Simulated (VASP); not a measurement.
Consider the following.

```yaml
crystal:
  lattice:
    - [4.11767, 2.05669, 2.05669]
    - [2.05669, 4.11767, 2.05669]
    - [2.05669, 2.05669, 4.11767]
  atoms:
    - { symbol: Ni, position: [0.00000, 0.00000, 0.00000], spin: 1.3 }
    - { symbol: Ni, position: [0.50000, 0.50000, 0.50000], spin: -1.3 }
    - { symbol: O, position: [0.25000, 0.25000, 0.25000] }
    - { symbol: O, position: [0.75000, 0.75000, 0.75000] }
```

Method: PBEsol GGA, VASP's PBE PAW potentials (set 64) (plane waves; VASP 6.6.1). Numerical set-up: 600 eV cut-off, 8×8×8 Γ-centred mesh, Gaussian smearing of 0.050 eV, potentials Ni O.

Each relaxation starts from this cell; other phases were not tried. The starting cell is not fully relaxed at this level: it keeps shear stresses of about 0.29 GPa, so part of the change in its shape (c/a) comes from relaxing these and not from the pressure.

**Question.** The cell is relaxed at 5 GPa. What happens?

**Answer.** The volume per atom goes from 8.74 to 8.55 Å³ (-2.2 %), and the cell becomes a = b = 2.902 Å, c = 7.037 Å, α = β = 90.00°, γ = 120.00°, space group R-3m. The gap on the mesh goes from 0.73 to 0.74 eV.

**Question.** The cell is relaxed at 15 GPa. What happens?

**Answer.** The volume per atom goes from 8.74 to 8.24 Å³ (-5.7 %), and the cell becomes a = b = 2.8681 Å, c = 6.9394 Å, α = β = 90.00°, γ = 120.00°, space group R-3m. The gap on the mesh goes from 0.73 to 0.74 eV.

Failed runs are left out, and for metals the shear rows, which the mesh's noise covers.

The compound is NiO in the rock salt, AFM-II order structure. The hexagonal cells and space groups in the answers are those of the atoms alone, without the spins; the magnetic cell is twice as long along c. The spin order is the one that the start imposed; others were not tried in this run.
